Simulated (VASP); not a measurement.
Computed with PBE GGA, VASP's PBE PAW potentials (set 64) (plane waves; VASP).

A VASP calculation is set up with these files.

### INCAR
```
SYSTEM=InSb(110) slab
PREC=Normal; ENCUT=400; LREAL=.False.
LASPH=.True.
EDIFF=1E-6; NELM=100; NELMIN=4
ALGO=Normal; LMAXMIX=4
ISMEAR=0; SIGMA=0.05
GGA=PE
LWAVE=.False.; LCHARG=.False.; LORBIT=11
LVHAR=.True.
DIPOL=0.5 0.5 0.5
LDIPOL=.True.; IDIPOL=3
```

File POSCAR:
```
InSb(110) slab
1
    6.6338609306     0.0000000000     0.0000000000
    0.0000000000     4.6908481088     0.0000000000
    0.0000000000     0.0000000000    34.1195519966
In Sb
8 8
Direct
  0.9453408377   0.0000000000   0.7255904880
  0.5217226425   0.5000000000   0.6758518683
  0.0087482904   0.0000000000   0.6037050814
  0.5061003048   0.5000000000   0.5353603313
  0.0061003048   0.0000000000   0.4646396687
  0.5087482904   0.5000000000   0.3962949186
  0.0217226425   0.0000000000   0.3241481317
  0.4453408377   0.5000000000   0.2744095120
  0.2704622544   0.0000000000   0.6715144588
  0.7354199239   0.5000000000   0.7496699656
  0.2552368783   0.0000000000   0.5342189103
  0.7569688680   0.5000000000   0.6044940595
  0.2569688680   0.0000000000   0.3955059405
  0.7552368783   0.5000000000   0.4657810897
  0.2354199239   0.0000000000   0.2503300344
  0.7704622544   0.5000000000   0.3284855412
```

File KPOINTS:
```
K-points
0
G
 3 4 1
0 0 0
```

POTCAR, in this order: In_d Sb (PBE.64 set). Program: vasp_std. Read from the step before: WAVECAR.

Output

### OUTCAR
```
 ion  position               nearest neighbor table
   1  0.945  0.000  0.726-   9 2.84  10 2.85  10 2.85
   2  0.522  0.500  0.676-   9 2.88   9 2.88  10 2.89  12 2.89
   3  0.009  0.000  0.604-  12 2.88  12 2.88  11 2.88   9 2.89
   4  0.506  0.500  0.535-  11 2.88  11 2.88  12 2.89  14 2.89
   5  0.006  0.000  0.465-  14 2.88  14 2.88  13 2.89  11 2.89
   6  0.509  0.500  0.396-  13 2.88  13 2.88  14 2.88  16 2.89
   7  0.022  0.000  0.324-  16 2.88  16 2.88  15 2.89  13 2.89
   8  0.445  0.500  0.274-  16 2.84  15 2.85  15 2.85
   9  0.270  0.000  0.672-   1 2.84   2 2.88   2 2.88   3 2.89
  10  0.735  0.500  0.750-   1 2.85   1 2.85   2 2.89
  11  0.255  0.000  0.534-   4 2.88   4 2.88   3 2.88   5 2.89
  12  0.757  0.500  0.604-   3 2.88   3 2.88   4 2.89   2 2.89
  13  0.257  0.000  0.396-   6 2.88   6 2.88   5 2.89   7 2.89
  14  0.755  0.500  0.466-   5 2.88   5 2.88   6 2.88   4 2.89
  15  0.235  0.000  0.250-   8 2.85   8 2.85   7 2.89
  16  0.770  0.500  0.328-   8 2.84   7 2.88   7 2.88   6 2.89
  LATTYP: Found a simple orthorhombic cell.
 ALAT       =     4.6908481088
 B/A-ratio  =     1.4142135445
 C/A-ratio  =     7.2736424641
 Subroutine PRICEL returns:
 Original cell was already a primitive cell.
 Subroutine GETGRP returns: Found  4 space group operations
The static configuration has the point symmetry C_1h.
 The point group associated with its full space group is C_2v.
The dynamic configuration has the point symmetry C_1h.
 Subroutine INISYM returns: Found  4 space group operations
 Subroutine IBZKPT returns following result:
 Found      6 irreducible k-points:

 Following reciprocal coordinates:
            Coordinates               Weight
  0.000000  0.000000  0.000000      1.000000
  0.333333  0.000000  0.000000      2.000000
  0.000000  0.250000  0.000000      2.000000
  0.333333  0.250000  0.000000      4.000000
  0.000000  0.500000  0.000000      1.000000
  0.333333  0.500000  0.000000      2.000000
   k-points           NKPTS =      6   k-points in BZ     NKDIM =      6   number of bands    NBANDS=     86
   number of dos      NEDOS =    301   number of ions     NIONS =     16
   total plane-waves  NPLWV = 129024
   dimension x,y,z NGX =    32 NGY =   24 NGZ =  168
   dimension x,y,z NGXF=    64 NGYF=   48 NGZF=  336
   ions per type =               8   8
   PREC   = normal    normal or accurate (medium, high low for compatibility)
   ISTART =      1    job   : 0-new  1-cont  2-samecut
   ICHARG =      0    charge: 1-file 2-atom 10-const
   ISPIN  =      1    spin polarized calculation?
   LNONCOLLINEAR =      F non collinear calculations
   LSORBIT =      F    spin-orbit coupling
   INIWAV =      1    electr: 0-lowe 1-rand  2-diag
   ENCUT  =  400.0 eV  29.40 Ry    5.42 a.u.  10.82  7.65 55.64*2*pi/ulx,y,z
   NELM   =    100;   NELMIN=  4; NELMDL=  0     # of ELM steps
   EDIFF  = 0.1E-05   stopping-criterion for ELM
   LREAL  =      F    real-space projection
   NLSPLINE    = F    spline interpolate recip. space projectors
   LMAXMIX     =    4 max onsite mixed and CHGCAR
   VOSKOWN=      0    Vosko Wilk Nusair interpolation
   EDIFFG = 0.1E-04   stopping-criterion for IOM
   NSW    =      0    number of steps for IOM
   NBLOCK =      1;   KBLOCK =      1    inner block; outer block
   IBRION =     -1    ionic relax: 0-MD 1-quasi-New 2-CG
   NFREE  =      0    steps in history (QN), initial steepest desc. (CG)
   ISIF   =      2    stress and relaxation
   ISYM   =      2    0-nonsym 1-usesym 2-fastsym
   TEIN   =    0.0    initial temperature
   TEBEG  =    0.0;   TEEND  =   0.0 temperature during run
   SMASS  =  -3.00    Nose mass-parameter (am)
   PSTRESS=    0.0 pullay stress
   NELECT =     144.0000    total number of electrons
   EFERMI =   0.00;   METHOD = LEGACY
   ISMEAR =     0;   SIGMA  =   0.05  broadening in eV -4-tet -1-fermi 0-gaus
   IALGO  =     38    algorithm
   LDIAG  =      T    sub-space diagonalisation (order eigenvalues)
...
```

File OSZICAR:
```
       N       E                     dE             d eps       ncg     rms          rms(c)
DAV:   1    -0.540237191580E+02   -0.54024E+02   -0.19245E-04  1322   0.217E-01    0.197E-02
DAV:   2    -0.540236998569E+02    0.19301E-04   -0.68742E-05  1262   0.158E-01    0.141E-02
DAV:   3    -0.540236984881E+02    0.13688E-05   -0.21722E-05  1326   0.290E-02    0.141E-02
DAV:   4    -0.540236982189E+02    0.26914E-06   -0.15380E-06   648   0.847E-03
   1 F= -.54023698E+02 E0= -.54023683E+02  d E =-.295553E-04
```

OUTCAR:
```
------------------------ aborting loop because EDIFF is reached ----------------------------------------
  FORCE on cell =-STRESS in cart. coord.  units (eV):
  Direction    XX          YY          ZZ          XY          YZ          ZX
  --------------------------------------------------------------------------------------
  Total       -1.5580321     -0.7572048     -0.9555545      0.0000000      0.0000000      0.0000000
  in kB       -2.3510719     -1.1426227     -1.4419327      0.0000000      0.0000000      0.0000000
  external PRESSURE =      -1.6452091 kB  Pullay stress =       0.0000000 kB
  volume of cell :     1061.75
      direct lattice vectors                 reciprocal lattice vectors
     6.633860931  0.000000000  0.000000000     0.150741779  0.000000000  0.000000000
     0.000000000  4.690848109  0.000000000     0.000000000  0.213181066  0.000000000
     0.000000000  0.000000000 34.119551997     0.000000000  0.000000000  0.029308708
  FREE ENERGIE OF THE ION-ELECTRON SYSTEM (eV)
  ---------------------------------------------------
  free  energy   TOTEN  =       -54.0236982189 eV

  energy  without entropy=      -54.0236686636  energy(sigma->0) =      -54.02368344

 total charge

# of ion       s       p       d       tot
------------------------------------------
    1        0.936   0.566   9.851  11.353
    2        0.872   0.645   9.859  11.376
    3        0.875   0.647   9.858  11.380
    4        0.874   0.644   9.859  11.377
    5        0.874   0.644   9.859  11.377
    6        0.875   0.647   9.858  11.380
    7        0.872   0.645   9.859  11.376
    8        0.936   0.566   9.851  11.353
    9        1.143   1.297   0.017   2.457
   10        1.187   1.225   0.015   2.427
   11        1.143   1.293   0.017   2.453
   12        1.143   1.292   0.017   2.452
   13        1.143   1.292   0.017   2.452
   14        1.143   1.293   0.017   2.453
   15        1.187   1.225   0.015   2.427
   16        1.143   1.297   0.017   2.457
--------------------------------------------------
tot         16.346  15.217  78.987 110.550
```
(Selected blocks of OUTCAR.)

The run did not end as a converged relaxation.

The cell is a thin slab with vacuum, built from InSb (zinc blende): (110) face.
